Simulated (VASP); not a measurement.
Data:

```
CuSi64
1.0
   10.93707     0.00000     0.00000
    0.00000    10.93707     0.00000
    0.00000     0.00000    10.93707
Si Cu
64 1
Direct
  0.50000   0.00000   0.00000
  0.62500   0.12500   0.12500
  0.75000   0.25000   0.00000
  0.87500   0.37500   0.12500
  0.75000   0.00000   0.25000
  0.87500   0.12500   0.37500
  0.00000   0.00000   0.00000
  0.12500   0.12500   0.12500
  0.25000   0.25000   0.00000
  0.37397   0.37349   0.12512
  0.50000   0.50000   0.00000
  0.62500   0.62500   0.12500
  0.75000   0.75000   0.00000
  0.87500   0.87500   0.12500
  0.25000   0.00000   0.25000
  0.37110   0.12069   0.37180
  0.49776   0.24604   0.25393
  0.62543   0.37930   0.37866
  0.75000   0.50000   0.25000
  0.87500   0.62500   0.37500
  0.50000   0.00000   0.50000
  0.62500   0.12500   0.62500
  0.75000   0.25000   0.50000
  0.87500   0.37500   0.62500
  0.75000   0.00000   0.75000
  0.87500   0.12500   0.87500
  0.00000   0.50000   0.00000
  0.12500   0.62500   0.12500
  0.25000   0.75000   0.00000
  0.37500   0.87500   0.12500
  0.00000   0.25000   0.25000
  0.12608   0.37284   0.37661
  0.24714   0.50206   0.25108
  0.37597   0.62676   0.37537
  0.50000   0.75000   0.25000
  0.62500   0.87500   0.37500
  0.00000   0.00000   0.50000
  0.12500   0.12500   0.62500
  0.25366   0.24926   0.50048
  0.37612   0.37931   0.62652
  0.49951   0.49746   0.50355
  0.62500   0.62500   0.62500
  0.75000   0.75000   0.50000
  0.87500   0.87500   0.62500
  0.25000   0.00000   0.75000
  0.37500   0.12500   0.87500
  0.50000   0.25000   0.75000
  0.62500   0.37500   0.87500
  0.75000   0.50000   0.75000
  0.87500   0.62500   0.87500
  0.00000   0.75000   0.25000
  0.12500   0.87500   0.37500
  0.00000   0.50000   0.50000
  0.12500   0.62500   0.62500
  0.25000   0.75000   0.50000
  0.37500   0.87500   0.62500
  0.00000   0.25000   0.75000
  0.12500   0.37500   0.87500
  0.25000   0.50000   0.75000
  0.37500   0.62500   0.87500
  0.50000   0.75000   0.75000
  0.62500   0.87500   0.87500
  0.00000   0.75000   0.75000
  0.12500   0.87500   0.87500
  0.37613   0.37755   0.37540
```
Cell charge -1.

All values below come from PBE GGA, VASP's PBE PAW potentials (set 64) (plane waves; VASP). Numerical set-up: PREC = Normal, LREAL = Auto, ISYM = 0, NELECT = 268.0, EDIFF = 1E-5, 400 eV cut-off, 1×1×1 Γ-centred mesh, Gaussian smearing of 0.050 eV, potentials Si Cu.

The cell is charged, with a uniform compensating background. The supercell is sampled at Γ alone, which is coarse: total energies, pressure and levels can be off, energies of defects by several tenths of an eV.

Question: The ions are relaxed. Which structure does the run end with?

Answer: 
```
CuSi64
1.0
   10.93707     0.00000     0.00000
    0.00000    10.93707     0.00000
    0.00000     0.00000    10.93707
Si Cu
64 1
Direct
  0.49971   0.99882   0.99894
  0.62750   0.12266   0.12275
  0.75154   0.25023   0.99899
  0.87497   0.37497   0.12516
  0.75128   0.99868   0.25034
  0.87496   0.12483   0.37501
  0.99963   0.99984   0.99974
  0.12498   0.12512   0.12513
  0.25025   0.25023   0.99898
  0.37468   0.37480   0.12440
  0.49950   0.49940   0.99922
  0.62463   0.62457   0.12538
  0.74989   0.74994   0.00003
  0.87477   0.87492   0.12506
  0.24983   0.99833   0.25009
  0.37474   0.12299   0.37506
  0.50198   0.24744   0.24846
  0.62596   0.37499   0.37570
  0.75095   0.49946   0.25053
  0.87494   0.62487   0.37502
  0.49967   0.99818   0.49979
  0.62453   0.12528   0.62465
  0.75147   0.25028   0.49993
  0.87504   0.37492   0.62549
  0.74985   0.99999   0.74993
  0.87472   0.12503   0.87490
  0.99847   0.49972   0.99892
  0.12219   0.62776   0.12242
  0.25028   0.75129   0.99863
  0.37493   0.87489   0.12481
  0.99882   0.25029   0.25049
  0.12393   0.37480   0.37530
  0.24716   0.50250   0.24780
  0.37501   0.62628   0.37531
  0.49972   0.75128   0.25034
  0.62541   0.87474   0.37504
  0.99874   0.99892   0.49980
  0.12275   0.12269   0.62756
  0.24853   0.24771   0.50230
  0.37529   0.37523   0.62693
  0.50267   0.50301   0.50333
  0.62804   0.62813   0.62815
  0.75175   0.75137   0.49979
  0.87510   0.87518   0.62501
  0.25024   0.99867   0.75151
  0.37492   0.12479   0.87520
  0.49988   0.25028   0.75181
  0.62529   0.37489   0.87560
  0.75137   0.49968   0.75172
  0.87506   0.62502   0.87512
  0.99831   0.75123   0.25029
  0.12438   0.87482   0.37498
  0.99874   0.49959   0.49988
  0.12518   0.62478   0.62485
  0.25016   0.75143   0.49986
  0.37493   0.87476   0.62563
  0.99870   0.25021   0.75152
  0.12461   0.37490   0.87540
  0.25000   0.49972   0.75170
  0.37498   0.62493   0.87529
  0.49975   0.75133   0.75191
  0.62495   0.87516   0.87525
  0.99993   0.75011   0.75000
  0.12501   0.87488   0.87499
  0.37568   0.37701   0.37541
```
Cell charge -1.

Question: How much energy does the relaxation gain?

Answer: The energy (σ→0) changes by -3.2 meV/atom, in 10 ionic steps.

The cell is a supercell with a defect, built from Si (diamond): Cu_i, charge -1. The run is not spin-polarised, so no state with unpaired spins was tried.
